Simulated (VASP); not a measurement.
Input:

```
CELL_PARAMETERS angstrom
      1.48574    -2.57337     0.00000
      1.48574     2.57337     0.00000
      0.00000     0.00000     3.24008
ATOMIC_POSITIONS crystal
  Al 0.00000 0.00000 0.00000
  B  0.33333 0.66667 0.50000
  B  0.66667 0.33333 0.50000
```

Calculation: LDA (Ceperley-Alder, Perdew-Zunger), VASP's LDA PAW potentials (set 64) (plane waves; VASP). Numerical set-up: 620 eV cut-off, 12×12×9 Γ-centred mesh, first-order Methfessel-Paxton smearing of 0.10 eV, potentials Al B.

Energy and stress use the plane-wave basis of the starting cell.

The ions, cell shape and volume at an external pressure of 5.0 GPa are relaxed. Predict the relaxed structure.

```
CELL_PARAMETERS angstrom
      1.47556    -2.55574     0.00000
      1.47556     2.55574     0.00000
      0.00000     0.00000     3.20626
ATOMIC_POSITIONS crystal
  Al 0.00000 0.00000 0.00000
  B  0.33333 0.66667 0.50000
  B  0.66667 0.33333 0.50000
```
Space group P6/mmm (191), at a tolerance of 0.03 Å.

How do energy and volume change from the first to the last step?

The energy (σ→0) changes by +3.1 meV/atom and the volume by -2.4 %, in 5 ionic steps.

| step | E(σ→0) (eV) | max force (eV/Å) | pressure (GPa) | volume (Å³) |
|---|---|---|---|---|
| 1 | -19.3477 | 0.000 | 0.13 | 24.78 |
| 2 | -19.3263 | 0.000 | 7.82 | 23.89 |
| 3 | -19.3384 | 0.000 | 5.04 | 24.19 |
| 4 | -19.3381 | 0.000 | 4.99 | 24.18 |
| 5 | -19.3383 | 0.000 | 5.00 | 24.18 |

The compound is AlB2 in the AlB2 type structure. This run relaxes it under an external pressure of 5 GPa. Symmetry was kept, so distortions that lower it aren't found. The electron count is odd and the run is not spin-polarised, which forces a metal.
